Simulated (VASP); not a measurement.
# Cr3Te (P4/mmm) in VASP: single point with r2SCAN

Aim: the single point of Cr3Te with r2SCAN.

Everything below comes from runs of VASP 6.6.1. Logs are shortened: lines on timing, memory, paths and dates and some standing lists are left out, and cuts for length are marked.

### 1 The crystal as given

It takes space group P4/mmm (No. 123, tetragonal). The conventional cell has a = 4.282 Å, b = 4.282 Å, c = 4.040 Å, α = 90.00°, β = 90.00°, γ = 90.00°. Cr (site symmetry mmm) has 8 Cr at 2.94 to 3.03 Å and 4 Te at 2.94 Å as nearest neighbours. Cr (site symmetry 4/mmm) has 8 Cr at 2.94 Å and 4 Te at 3.03 Å as nearest neighbours. Te (site symmetry 4/mmm) is surrounded by 12 Cr at 2.94 to 3.03 Å.

The cell was built by a generator and needn't be a form met in nature.

### 2 Single point, r2SCAN

POSCAR

```
Cr3Te
1.0
    4.2824440000      0.0000000000      0.0000000000
    0.0000000000      4.2824440000      0.0000000000
    0.0000000000      0.0000000000      4.0400410000
Cr Te
3 1
Direct
    0.0000000000      0.5000000000      0.5000000000
    0.5000000000      0.0000000000      0.5000000000
    0.5000000000      0.5000000000      0.0000000000
    0.0000000000      0.0000000000      0.0000000000
```

INCAR.step1

```
ALGO = Normal ; EDIFF = 1E-4
ENCUT = 520 ; GGA = PE
ISMEAR = 1 ; LASPH = True
LCHARG = False ; LREAL = False
LWAVE = True ; NBANDS = 29
NELM = 80 ; PREC = Accurate
SIGMA = 0.0385
```

INCAR.step2

```
ALGO = Normal ; EDIFF = 1E-7
ENCUT = 520 ; ISIF = 2
ISMEAR = 1 ; ISTART = 1
LASPH = True ; LCHARG = False
LMIXTAU = True ; LREAL = False
LWAVE = False ; METAGGA = R2SCAN
NBANDS = 29 ; NELM = 80
PREC = Accurate ; SIGMA = 0.0385
```

KPOINTS

```
k-points
0
Gamma
  6 6 6
```

Potentials or basis: VASP PAW PBE potentials, release 64 (Cr_pv, Te).

Launch:

```sh
cat potpaw_PBE.64/Cr_pv/POTCAR potpaw_PBE.64/Te/POTCAR > POTCAR
cp INCAR.step1 INCAR
mpirun -np 1 vasp_std > vasp.out
cp INCAR.step2 INCAR
mpirun -np 1 vasp_std > vasp.out
```

OUTCAR:

```text
EDIFF = 1E-7
   ENCUT = 520
   ISIF = 2
   ISMEAR = 1
   ISTART = 1
   LASPH = True
   LREAL = False
   METAGGA = R2SCAN
   NELM = 80
   PREC = Accurate

 ion  position               nearest neighbor table
   1  0.000  0.500  0.500-   3 2.94   4 2.94   3 2.94   4 2.94   4 2.94   4 2.94   3 2.94   3 2.94
                             2 3.03   2 3.03   2 3.03   2 3.03
   2  0.500  0.000  0.500-   3 2.94   4 2.94   3 2.94   4 2.94   3 2.94   3 2.94   4 2.94   4 2.94
                             1 3.03   1 3.03   1 3.03   1 3.03
   3  0.500  0.500  0.000-   1 2.94   2 2.94   1 2.94   2 2.94   2 2.94   2 2.94   1 2.94   1 2.94
                             4 3.03   4 3.03   4 3.03   4 3.03
   4  0.000  0.000  0.000-   1 2.94   2 2.94   1 2.94   2 2.94   1 2.94   1 2.94   2 2.94   2 2.94
                             3 3.03   3 3.03   3 3.03   3 3.03

  LATTYP: Found a simple tetragonal cell.
 ALAT       =     4.2824440000
 C/A-ratio  =     0.9433961075

  Lattice vectors:

 A1 = (   4.2824440000,   0.0000000000,   0.0000000000)
 A2 = (   0.0000000000,   4.2824440000,   0.0000000000)
 A3 = (   0.0000000000,   0.0000000000,   4.0400410000)

Analysis of symmetry for initial positions (statically):
=====================================================================
 Subroutine PRICEL returns:
 Original cell was already a primitive cell.

 Routine SETGRP: Setting up the symmetry group for a
 simple tetragonal supercell.

 Subroutine GETGRP returns: Found 16 space group operations
 (whereof 16 operations were pure point group operations)
 out of a pool of 16 trial point group operations.

The static configuration has the point symmetry D_4h.

Analysis of symmetry for dynamics (positions and initial velocities):
=====================================================================
 Subroutine PRICEL returns:
 Original cell was already a primitive cell.

 Routine SETGRP: Setting up the symmetry group for a
 simple tetragonal supercell.

 Subroutine GETGRP returns: Found 16 space group operations
 (whereof 16 operations were pure point group operations)
 out of a pool of 16 trial point group operations.

The dynamic configuration has the point symmetry D_4h.

 Subroutine INISYM returns: Found 16 space group operations
 (whereof 16 operations are pure point group operations),
 and found     1 'primitive' translations

----------------------------------------------------------------------------------------

                                     Primitive cell

  volume of cell :      74.0916

  direct lattice vectors                    reciprocal lattice vectors
     4.282444000  0.000000000  0.000000000     0.233511518  0.000000000  0.000000000
     0.000000000  4.282444000  0.000000000     0.000000000  0.233511518  0.000000000
     0.000000000  0.000000000  4.040041000     0.000000000  0.000000000  0.247522240

  length of vectors
     4.282444000  4.282444000  4.040041000     0.233511518  0.233511518  0.247522240

  position of ions in fractional coordinates (direct lattice)
     0.000000000  0.500000000  0.500000000
     0.500000000  0.000000000  0.500000000
     0.500000000  0.500000000  0.000000000
     0.000000000  0.000000000  0.000000000

  ion indices of the primitive-cell ions
   primitive index   ion index
                 1           1
                 2           2
                 3           3
                 4           4

----------------------------------------------------------------------------------------

 KPOINTS: k-points

Automatic generation of k-mesh.
 Grid dimensions read from file:
 generate k-points for:    6    6    6

 Generating k-lattice:

  Cartesian coordinates                     Fractional coordinates (reciprocal lattice)
     0.038918586  0.000000000  0.000000000     0.166666667  0.000000000  0.000000000
     0.000000000  0.038918586  0.000000000     0.000000000  0.166666667  0.000000000
     0.000000000  0.000000000  0.041253707     0.000000000  0.000000000  0.166666667

  Length of vectors
     0.038918586  0.038918586  0.041253707

  Shift w.r.t. Gamma in fractional coordinates (k-lattice)
     0.000000000  0.000000000  0.000000000

 Subroutine IBZKPT returns following result:
 ===========================================

 Found     40 irreducible k-points:

 Following reciprocal coordinates:
            Coordinates               Weight
  0.000000  0.000000  0.000000      1.000000
  0.166667  0.000000  0.000000      4.000000
  0.333333  0.000000  0.000000      4.000000
  0.500000  0.000000  0.000000      2.000000
  0.166667  0.166667  0.000000      4.000000
  0.333333  0.166667  0.000000      8.000000
[... 16 lines left out ...]
  0.333333  0.000000  0.333333      8.000000
  0.500000  0.000000  0.333333      4.000000
 [... further k-points ...]
   k-points           NKPTS =     40   k-points in BZ     NKDIM =     40   number of bands    NBANDS=     29
   number of dos      NEDOS =    301   number of ions     NIONS =      4
   total plane-waves  NPLWV =  30720
   dimension x,y,z NGX =    32 NGY =   32 NGZ =   30
   dimension x,y,z NGXF=    64 NGYF=   64 NGZF=   60
   ions per type =               3   1
   NGX,Y,Z   is equivalent  to a cutoff of  12.42, 12.42, 12.34 a.u.
   NGXF,Y,Z  is equivalent  to a cutoff of  24.85, 24.85, 24.69 a.u.
 SYSTEM =  unknown system
   PREC   = accura    normal or accurate (medium, high low for compatibility)
   ISTART =      1    job   : 0-new  1-cont  2-samecut
   ICHARG =      0    charge: 1-file 2-atom 10-const
   ISPIN  =      1    spin polarized calculation?
   LNONCOLLINEAR =      F non collinear calculations
   LSORBIT =      F    spin-orbit coupling
   LASPH  =      T    aspherical Exc in radial PAW
   ENCUT  =  520.0 eV  38.22 Ry    6.18 a.u.   7.96  7.96  7.51*2*pi/ulx,y,z
   NELM   =     80;   NELMIN=  2; NELMDL=  0     # of ELM steps
   EDIFF  = 0.1E-06   stopping-criterion for ELM
   LREAL  =      F    real-space projection
   EDIFFG = 0.1E-05   stopping-criterion for IOM
   NSW    =      0    number of steps for IOM
   IBRION =     -1    ionic relax: 0-MD 1-quasi-New 2-CG
   NFREE  =      0    steps in history (QN), initial steepest desc. (CG)
   ISIF   =      2    stress and relaxation
   ISYM   =      2    0-nonsym 1-usesym 2-fastsym
   POTIM  = 0.5000    time-step for ionic-motion
   TEBEG  =    0.0;   TEEND  =   0.0 temperature during run
   PSTRESS=    0.0 pullay stress
   NELECT =      42.0000    total number of electrons
   NUPDOWN=      -1.0000    fix difference up-down
   EMIN   =  10.00;   EMAX   =-10.00  energy-range for DOS
   EFERMI =   0.00;   METHOD = LEGACY
   ISMEAR =     1;   SIGMA  =   0.04  broadening in eV -4-tet -1-fermi 0-gaus
   EFERMI_NEDOS =   21; number of points for ismear=-14 and -15
   IALGO  =     38    algorithm
   IMIX   =      4    mixing-type and parameters
     AMIX     =   0.40;   BMIX     =  1.00
     AMIX_MAG =   1.60;   BMIX_MAG =  1.00
  volume/ion in A,a.u.               =      18.52       125.00
  Fermi-wavevector in a.u.,A,eV,Ry     =   1.354882  2.560356 24.976294  1.835706
  Thomas-Fermi vector in A             =   2.482017
   LORBIT       =      0    0 simple, 1 ext, 2 COOP (PROOUT), +10 PAW based schemes
   METAGGA = R2SCAN    functional components
   LHFCALC =     F    Hartree Fock is set to
   AEXX    =    0.0000 exact exchange contribution
   IVDW    =     0    specifies the selected vdW correction
   LEPSILON=     F    determine dielectric tensor
   LRPA    =     F    only Hartree local field effects (RPA)
 non-spin polarized calculation
 Methfessel and Paxton  Order N= 1 SIGMA  =   0.04
  energy-cutoff  :      520.00
  volume of cell :       74.09
 maximum number of plane-waves:      2020
 NGX is ok and might be reduce to    32
   NGX = 15   NGY = 15   NGZ = 15

 number of electron      41.9999996 magnetization

 Free energy of the ion-electron system (eV)
  ---------------------------------------------------
  ext. energy  EPLUGINS =         0.00000000
  ---------------------------------------------------
  free energy    TOTEN  =       -64.71332586 eV

  energy without entropy =      -64.71275655  energy(sigma->0) =      -64.71313609

 E-fermi :   8.4007     XC(G=0): -12.2204

 val. band max:        8.4004010557   @ k =   0.3333   0.3333   0.3333
 cond. band min:       8.4193644752   @ k =   0.5000   0.5000   0.1667
 fundamental gap:      0.0189634195
 Fermi energy:         8.4006812262

 k-point     1 :       0.0000    0.0000    0.0000
  band No.  band energies     occupation
      1     -36.5748      2.00000
      2     -36.5748      2.00000
      3     -36.5660      2.00000
      4     -36.4585      2.00000
      5     -36.4585      2.00000
      6     -36.4393      2.00000
[... 21 lines left out ...]
     28       9.4973      0.00000
     29       9.4973      0.00000

 k-point     2 :       0.1667    0.0000    0.0000
  band No.  band energies     occupation
      1     -36.5732      2.00000
      2     -36.5678      2.00000
      3     -36.5616      2.00000
      4     -36.4596      2.00000
      5     -36.4555      2.00000
      6     -36.4405      2.00000
[... 21 lines left out ...]
     28       9.3581      0.00000
     29       9.4975      0.00000

 k-point     3 :       0.3333    0.0000    0.0000
  band No.  band energies     occupation
      1     -36.5699      2.00000
      2     -36.5519      2.00000
      3     -36.5511      2.00000
      4     -36.4634      2.00000
      5     -36.4468      2.00000
      6     -36.4448      2.00000
[... 21 lines left out ...]
     28       9.4979      0.00000
     29       9.5962      0.00000

 k-point     4 :       0.5000    0.0000    0.0000
  band No.  band energies     occupation
      1     -36.5683      2.00000
      2     -36.5463      2.00000
      3     -36.5403      2.00000
      4     -36.4675      2.00000
      5     -36.4481      2.00000
      6     -36.4348      2.00000
[... 597 lines left out ...]
     28       9.8513      0.00000
     29      10.1351      0.00000

 k-point    23 :       0.3333    0.0000    0.3333
  band No.  band energies     occupation
      1     -36.5698      2.00000
      2     -36.5478      2.00000
      3     -36.5473      2.00000
      4     -36.4650      2.00000
      5     -36.4634      2.00000
      6     -36.4398      2.00000
[... 21 lines left out ...]
     28      10.0045      0.00000
     29      10.2635      0.00000

 k-point    24 :       0.5000    0.0000    0.3333
  band No.  band energies     occupation
      1     -36.5662      2.00000
      2     -36.5610      2.00000
      3     -36.5470      2.00000
      4     -36.4562      2.00000
      5     -36.4541      2.00000
      6     -36.4328      2.00000
[... 21 lines left out ...]
     28       9.7898      0.00000
     29      10.5799      0.00000

 [... further k-points ...]

------------------------ aborting loop because EDIFF is reached ----------------------------------------

  FORCE on cell =-STRESS in cart. coord.  units (eV):
  Direction    XX          YY          ZZ          XY          YZ          ZX
  --------------------------------------------------------------------------------------
  -------------------------------------------------------------------------------------
  Total      -13.6483698    -13.6483698    -13.5336216      0.0000000      0.0000000      0.0000000
  in kB     -295.1360119   -295.1360119   -292.6546675      0.0000000      0.0000000      0.0000000
  external PRESSURE =    -294.3088971 kB  Pullay stress =       0.0000000 kB

 VOLUME and BASIS-vectors are now :
 -----------------------------------------------------------------------------
  energy-cutoff  :      520.00
  volume of cell :       74.09
      direct lattice vectors                 reciprocal lattice vectors
     4.282444000  0.000000000  0.000000000     0.233511518  0.000000000  0.000000000
     0.000000000  4.282444000  0.000000000     0.000000000  0.233511518  0.000000000
     0.000000000  0.000000000  4.040041000     0.000000000  0.000000000  0.247522240

 POSITION                                       TOTAL-FORCE (eV/Angst)
 -----------------------------------------------------------------------------------
      0.00000      2.14122      2.02002         0.000000      0.000000      0.000000
      2.14122      0.00000      2.02002         0.000000      0.000000      0.000000
      2.14122      2.14122      0.00000         0.000000      0.000000      0.000000
      0.00000      0.00000      0.00000         0.000000      0.000000      0.000000
 -----------------------------------------------------------------------------------
    total drift:                                0.000000     -0.000000     -0.000000

  FREE ENERGIE OF THE ION-ELECTRON SYSTEM (eV)
  ---------------------------------------------------
  free  energy   TOTEN  =       -64.7133258567 eV

  energy  without entropy=      -64.7127565545  energy(sigma->0) =      -64.71313609
```

Wall time 5.9 min (1 thread of Intel Xeon Platinum 8259CL at 2.50GHz (Skylake/Cascade Lake), shared host); peak memory 0.23 GiB.

What came out:

```
Free energy            : -64.7133 eV
Pressure               : -29.4 GPa
Band gap on the k mesh : none (metal or under the smearing width)
```

Stress tensor (GPa, compression positive):
```
-29.51   0.00   0.00
  0.00 -29.51   0.00
  0.00   0.00 -29.27
```

Caveat: the pressure on the cell as given is tens of GPa; the PAW data sets were made with another functional, which shifts forces and pressure a little. Spin polarisation is off, so any magnetic state and its effect on volume and gap are missing.
